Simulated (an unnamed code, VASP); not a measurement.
# BiPb3N in two plane-wave programs, part 2 of 2

Wanted: the spread between two codes on one cell, functional and k mesh. The cell is generated by rule, not measured, and may not be a known phase. The two relaxations start from unlike cells of this crystal (the structure described is the unnamed code's start), so only their ends are compared.

VASP 6.6.1 and the unnamed code.

So far: Starting point; VASP: relaxation of cell and atoms, PBE.

The structure was built from a prototype and need not be the compound's stable phase.

### 3. The unnamed code: relaxation of cell and atoms, PBE

Level of this step: the unnamed code beside VASP: Kohn-Sham DFT, plane waves, PBE (unnamed code).

The unnamed code runs on its NC files.

Its own start cell and the same functional, mesh and smearing now go to the unnamed code, which takes its cutoff from its data sets.

input.yaml reads:

```yaml
crystal:
  lattice:
    - [5.9906454035, 0.0, 0.0]
    - [0.0, 5.9906454035, 0.0]
    - [0.0, 0.0, 5.9906454035]
  atoms:
    - { symbol: Pb, position: [0.0, 0.5046001765, 0.5] }
    - { symbol: Pb, position: [0.5, -0.0012136285, 0.5] }
    - { symbol: Pb, position: [0.5, 0.5046001765, 0.0] }
    - { symbol: Bi, position: [0.5, 0.4987943267, 0.5] }
    - { symbol: "N", position: [0.0, -0.1001561534, 0.0] }
kpoints:
  mp_grid: { grid: [6, 6, 6] }
hamiltonian:
  xc: pbe
  pseudopotentials: { kind: nc }
scf:
  occupations: { method: methfessel_paxton, width: 0.2 }
output:
  forces: true
  stress: true
  eigenvalues: true
relax:
  adjacent_minimum: "off"
  f_tol: 0.002
  max_steps: 120
  cell: { stress_tol: 0.03 }
```

Started as:

```
dft run input.yaml --threads 8 --pin off --max-ram 14336MiB --backend cpu --events-out ev --progress --plain --runs-dir out
```

Numbers of over 12 decimals in the logs are rounded to 6 here.

Output:

```text
Engine: dft, aarch64-unknown-linux-gnu
Pseudopotentials: kind: nc
Pseudopotential: Pb, nc, valence charge 14, recommended cutoff 850 eV (normal), Pb.nc.paw
Pseudopotential: Bi, nc, valence charge 15, recommended cutoff 897.975746 eV (normal), Bi.nc.paw
Pseudopotential: N, nc, valence charge 5, recommended cutoff 1240 eV (normal), N.nc.paw
Functional definition: PBE
  parameter kappa = 0.804
  parameter beta = 0.066725
  exchange = pbe_x(kappa = kappa, mu = beta*pi^2/3)
  correlation = pbe_c(beta = beta)
Crystal: 5 atoms, lattice volume = 214.991 Å³
Basis set: ecut = 1240 eV, 21247 PW (Γ), exchange–correlation on 144×144×144 points (8 copies of the dense FFT grid, shifted against one another)
Bands: 38, of which v1, the nominal top of the filled ones, is band 31 counted from 1 (30 counted from 0)
Symmetry: 8 space group operations
Space group: P4mm (ITA 99), of the structure as read, at distance tolerance 6.0e-5 Å
k-points: 40 of 216 (time reversal used)
Non-local potential: Pb, projectors of the file, l = 0: 3, l = 1: 3, l = 2: 2, l = 3: 1
Non-local potential: Bi, projectors of the file, l = 0: 3, l = 1: 3, l = 2: 2, l = 3: 1
Non-local potential: N, projectors of the file, l = 0: 2, l = 1: 2
Initial density: superposition of atomic densities (chi_scale 0.1, normalization cell), built separately for each of the 2 bonded fragments (scf.initial_density.interfragment_charge_transfer: auto; true builds it for the cell as a whole; a typed value also counts as a typed key of the start: scf.initial_density.chi_scale says what that changes, if anything)
Initial wavefunctions: pseudopotential atomic-orbital guess
Functional: x = pbe(κ = 0.804, μ = 0.219515), c = pbe(β = 0.066725)
SCF iter   1: F=—  HF=-9614.697530 eV  |F-HF|=—  |Δ(HF+E_count)|=         —  Δρ=9.35e-2  dr2=4.31e1  ethr=3.10e-3  ⟨swp⟩=28.4  Hψ=16625  notcnv=0
preconditioner: auto → LDOS  [metal: Δε(μ)=0.035 eV  Ē_g=13.397 eV  σ=0.200 eV  W_gap=0.15  n_scr=32 (ndim 8)  ℏωp=18.3 eV  f_vac=0.110  D(μ)=2.56/eV (n_scr^D=6)  β→1.0]
SCF iter   2: F=—  HF=-9623.797599 eV  |F-HF|=—  |Δ(HF+E_count)|=    9.10e0  S|Δr|=    0.00e0  Δρ=1.28e-1  dr2=9.19e1  ethr=3.10e-3  ⟨swp⟩=11.1  Hψ=5102  notcnv=0  defer=55
SCF iter   3: F=—  HF=-9612.226130 eV  |F-HF|=—  |Δ(HF+E_count)|=    1.16e1  S|Δr|=    0.00e0  Δρ=9.83e-2  dr2=4.90e1  ethr=3.10e-3  ⟨swp⟩=10.0  Hψ=4422  notcnv=0  defer=10
SCF iter   4: F=—  HF=-9612.404466 eV  |F-HF|=—  |Δ(HF+E_count)|=   1.78e-1  S|Δr|=    0.00e0  Δρ=7.85e-2  dr2=3.08e1  ethr=3.10e-3  ⟨swp⟩=7.3  Hψ=4338  notcnv=0  defer=9
SCF iter   5: F=—  HF=-9610.410999 eV  |F-HF|=—  |Δ(HF+E_count)|=    1.99e0  S|Δr|=    0.00e0  Δρ=4.45e-2  dr2=1.13e1  ethr=3.10e-3  ⟨swp⟩=4.6  Hψ=3134  notcnv=0  defer=36
SCF iter   6: F=—  HF=-9610.371595 eV  |F-HF|=—  |Δ(HF+E_count)|=   3.94e-2  S|Δr|=    0.00e0  Δρ=5.90e-2  dr2=1.70e1  ethr=3.10e-3  ⟨swp⟩=6.8  Hψ=3422  notcnv=1  defer=29
SCF iter   7: F=—  HF=-9609.934276 eV  |F-HF|=—  |Δ(HF+E_count)|=   4.37e-1  S|Δr|=    0.00e0  Δρ=3.39e-2  dr2=5.12e0  ethr=3.10e-3  ⟨swp⟩=4.8  Hψ=2337  notcnv=0
SCF iter   8: F=—  HF=-9609.823314 eV  |F-HF|=—  |Δ(HF+E_count)|=   1.11e-1  S|Δr|=    0.00e0  Δρ=2.44e-2  dr2=2.60e0  ethr=3.10e-3  ⟨swp⟩=2.8  Hψ=1955  notcnv=0
SCF iter   9: F=—  HF=-9609.726375 eV  |F-HF|=—  |Δ(HF+E_count)|=   9.69e-2  S|Δr|=    0.00e0  Δρ=8.04e-3  dr2=3.31e-1  ethr=3.10e-3  ⟨swp⟩=3.6  Hψ=2116  notcnv=0
SCF iter  10: F=—  HF=-9609.716442 eV  |F-HF|=—  |Δ(HF+E_count)|=   9.93e-3  S|Δr|=    0.00e0  Δρ=1.39e-3  dr2=5.24e-3  ethr=5.34e-4  ⟨swp⟩=2.9  Hψ=2366  notcnv=0  defer=1
SCF iter  11: F=—  HF=-9609.715529 eV  |F-HF|=—  |Δ(HF+E_count)|=   9.13e-4  S|Δr|=    0.00e0  Δρ=9.09e-4  dr2=1.94e-3  ethr=8.44e-6  ⟨swp⟩=4.6  Hψ=3366  notcnv=0  defer=3
SCF iter  12: F=—  HF=-9609.715086 eV  |F-HF|=—  |Δ(HF+E_count)|=   4.43e-4  S|Δr|=    0.00e0  Δρ=2.45e-4  dr2=6.84e-4  ethr=3.13e-6  ⟨swp⟩=3.9  Hψ=2622  notcnv=0  defer=3
SCF iter  13: F=—  HF=-9609.715001 eV  |F-HF|=—  |Δ(HF+E_count)|=   8.48e-5  S|Δr|=    0.00e0  Δρ=9.06e-5  dr2=4.33e-5  ethr=1.10e-6  ⟨swp⟩=2.8  Hψ=2424  notcnv=0  defer=3
SCF iter  14: F=—  HF=-9609.715267 eV  |F-HF|=—  |Δ(HF+E_count)|=   2.66e-4  S|Δr|=    0.00e0  Δρ=2.25e-5  dr2=1.36e-6  ethr=6.99e-8  ⟨swp⟩=4.7  Hψ=3427  notcnv=0  defer=3
SCF iter  15: F=—  HF=-9609.715267 eV  |F-HF|=—  |Δ(HF+E_count)|=   3.71e-7  S|Δr|=    0.00e0  Δρ=5.49e-6  dr2=1.34e-7  ethr=2.20e-9  ⟨swp⟩=4.8  Hψ=3886  notcnv=0  defer=3
SCF iter  16: F=-9609.715267 eV  HF=-9609.715267 eV  |F-HF|=2.93e-9  |Δ(HF+E_count)|=   4.38e-8  S|Δr|=    0.00e0  Δρ=1.04e-6  dr2=3.74e-9  ethr=1.61e-10  ⟨swp⟩=21.2  Hψ=13806  notcnv=0
SCF 1 converged in 16 iterations: F = -9609.715267 eV  dr2 = 3.74e-9
[...]
SCF iter   3: F=—  HF=-9614.481035 eV  |F-HF|=—  |Δ(HF+E_count)|=   2.69e-8  S|Δr|=    0.00e0  Δρ=1.80e-5  dr2=1.16e-6  ethr=6.88e-9  ⟨swp⟩=5.1  Hψ=4364  notcnv=0
SCF iter   4: F=—  HF=-9614.481035 eV  |F-HF|=—  |Δ(HF+E_count)|=   1.32e-7  S|Δr|=    0.00e0  Δρ=5.14e-6  dr2=7.75e-8  ethr=1.86e-9  ⟨swp⟩=4.2  Hψ=4066  notcnv=0
SCF iter   5: F=—  HF=-9614.481035 eV  |F-HF|=—  |Δ(HF+E_count)|=   5.58e-9  S|Δr|=    0.00e0  Δρ=1.53e-6  dr2=3.80e-9  ethr=1.25e-10  ⟨swp⟩=4.6  Hψ=4260  notcnv=0
SCF iter   6: F=—  HF=-9614.481035 eV  |F-HF|=—  |Δ(HF+E_count)|=  6.53e-10  S|Δr|=    0.00e0  Δρ=3.25e-7  dr2=2.26e-10  ethr=6.13e-12  ⟨swp⟩=4.7  Hψ=4390  notcnv=0
SCF iter   7: F=-9614.481035 eV  HF=-9614.481035 eV  |F-HF|=5.46e-12  |Δ(HF+E_count)|=  1.09e-11  S|Δr|=    0.00e0  Δρ=7.91e-8  dr2=1.35e-11  ethr=1.00e-12  ⟨swp⟩=27.6  Hψ=20484  notcnv=0
SCF 21 converged in 7 iterations: F = -9614.481035 eV  dr2 = 1.35e-11
relax step  21: F+E_penalty+E_count = -9614.48103514 eV  Δ(F+E_penalty+E_count) = -1.069e-4 eV  max|allowed force component| = 2.872e-3 eV/Å  Δτ_max = 0.0019 Å  P = +0.004 GPa  Ω = 177.333 Å³  energy of the carried Pulay correction = -7.445e-6 eV  (7 SCF iters, accepted)
[...]
relax step  22: F+E_penalty+E_count = -9614.48105444 eV  Δ(F+E_penalty+E_count) = -1.930e-5 eV  max|allowed force component| = 1.404e-3 eV/Å  Δτ_max = 0.0017 Å  P = +0.002 GPa  Ω = 177.309 Å³  energy of the carried Pulay correction = -7.171e-6 eV  (6 SCF iters, dr2 threshold 5.16e-10 eV, accepted)
[...]
relax step  23: F+E_penalty+E_count = -9614.48108189 eV  Δ(F+E_penalty+E_count) = -2.745e-5 eV  max|allowed force component| = 1.407e-3 eV/Å  Δτ_max = 0.0000 Å  P = +0.003 GPa  Ω = 177.309 Å³  stress off target by 2.73e-3 GPa  SCF on the basis re-selected at this cell (its energy is not comparable with the rows above)  (6 SCF iters)
basis re-selected at this cell: Δ(F+E_penalty+E_count) = -2.745e-5 eV, ΔP = +0.001 GPa vs the last step (what re-selecting the basis moved, of the pressure what is left beyond the Pulay correction that the steps carried, after the strain that the cell walked since its last selection, with what the two solves' SCF thresholds leave and, on support functions, any second-order correction that the steps lacked; it is no m [...]
SCF converged after 6 iterations
Stability not checked: this state was not tested for a lower state beside it, because cold or Methfessel-Paxton smearing, or corrected tetrahedra, fill the levels in a way that the test cannot read (fill_not_monotonic; see scf.lower_state_search)
Free energy (F): -9614.481082 eV
Harris-Foulkes:  -9614.481082 eV  (|F-HF|=0.00e0)
Internal energy: -9614.480564 eV  (E = F + TS)
E sigma→0 (E₀):  -9614.480952 eV
Entropy (-TS):   -0.000518 eV (-0.104 meV/atom)
Fermi energy:    6.871194 eV
--- Per-component energies (eV) ---
  E_band       = -419.156413
  E_kinetic    = 4234.705456
  E_local      = -6838.973705  (includes V_loc(G=0)·N_el)
  E_nonlocal   = -1395.779127
  E_hartree    = 2492.373779
  E_xc         = -3696.004573
  E_vxc        = -1403.856644  (∫ρ·V_xc dr)
  E_ewald      = -4410.802395
  E_smearing   = -0.000518  (= −TS)
  E_closure    = 0.000000  (closes the sum)
  Σ components = -9614.481082   (vs F -9614.481082, Δ=0.00e0)
--- Forces (eV/Å), atoms counted from 1 ---
  atom   1  Pb     0.00000000     0.00103976    -0.00000000
  atom   2  Pb    -0.00000000    -0.00064781    -0.00000000
  atom   3  Pb    -0.00000000     0.00103976     0.00000000
  atom   4  Bi     0.00000000    -0.00002534     0.00000000
  atom   5  N     -0.00000000    -0.00140668     0.00000000
  max |Σ_I F_I| component: 3.07e-7 eV/Å
--- Stress (GPa, compression-positive) ---
        0.002638       0.000000       0.000000
        0.000000       0.002733       0.000000
        0.000000       0.000000       0.002638
  P = ⅓ Tr σ = 0.0027 GPa (0.027 kbar)
--- Band table (eV; the first three rows and the last of 40) ---
  k-point 0: bands = [... 27 lower, 5.4498, 6.2515, 6.2515, 6.8767, 7.8944, 8.3832, 8.3832, 8.7967, ... 3 higher]
  k-point 1: bands = [... 27 lower, 5.3071, 5.7302, 6.1512, 6.7101, 7.8910, 7.9517, 8.3943, 9.4167, ... 3 higher]
  k-point 2: bands = [... 27 lower, 5.1050, 5.7646, 5.8499, 6.0365, 7.5571, 8.2578, 8.4147, 9.6744, ... 3 higher]
  k-point 39: bands = [... 27 lower, 4.5655, 5.1193, 5.9117, 7.2076, 7.2076, 8.2913, 8.2913, 8.6341, ... 3 higher]
--- Relaxed structure (21 steps of the walk, 19 accepted, 2 SCFs on fresh bases) ---
  F+E_penalty+E_count = -9614.48108189 eV   max|allowed force component| = 1.407e-3 eV/Å   (the final SCF, on the basis selected at the relaxed cell)
  cell:  # Å, volume = 177.3092 Å³
    - [4.833495, 0, 0]
    - [0, 7.589422, 0.0]
    - [0, 0.0, 4.833495]
  atoms:
    - { symbol: Pb, position: [0, 0.655585, 0.500000] }
    - { symbol: Pb, position: [0.500000, -0.028982, 0.500000] }
    - { symbol: Pb, position: [0.500000, 0.655585, 0] }
    - { symbol: Bi, position: [0.500000, 0.372144, 0.500000] }
    - { symbol: N, position: [0, -0.247707, 0] }
```

Elapsed: 11 min, on 8 threads of Arm Neoverse V2, shared host; peak memory 2.4 GiB.

The column dr2 measures how far the density is from self-consistency, as an energy; F and HF (Harris–Foulkes) agree once it is small.

### 4. Side by side

Known differences besides the potentials themselves: the cutoff is 1240 eV in the unnamed code and 600 eV in VASP; the unnamed code adds a Pulay correction to the stress that steers its cell, VASP none. Total energies have different zeros and are not compared.

The two programs side by side:

```tsv
quantity	unnamed code	VASP	difference
volume (Å³)	177.31	177.06	+0.14 %
edge a after relaxation, in the typed setting (Å)	4.833	4.835	-0.04 %
edge b after relaxation, in the typed setting (Å)	7.589	7.572	+0.22 %
```

### 5. Outcome

```json
{
  "difference in edge b after relaxation, in the typed setting (relaxation of cell and atoms, PBE)": "0.22 %"
}
```

What this shows: The difference in edge b after relaxation, in the typed setting is 0.22 % (relaxation of cell and atoms, PBE), within the 1.2 % picked in this series as the mark of a large difference, as far as the stopping tolerances let one tell. How closely two codes agree says nothing of how well the functional describes the real material.

[Lines on the potential files, build, host, timing and source positions are cut from VASP's logs without a mark.]

[Logs are printed without paths, hosts, clocks, repeated set-up lines and the standing remarks that a program may print on its own settings, such as how far it seeks lower states.]

[Hosts, paths, dates, database ids (printed as entryN), source tags and the programs' standing remarks are cut or masked in the printed files.]

[VASP runs that did not converge can be left out without a line of their own.]
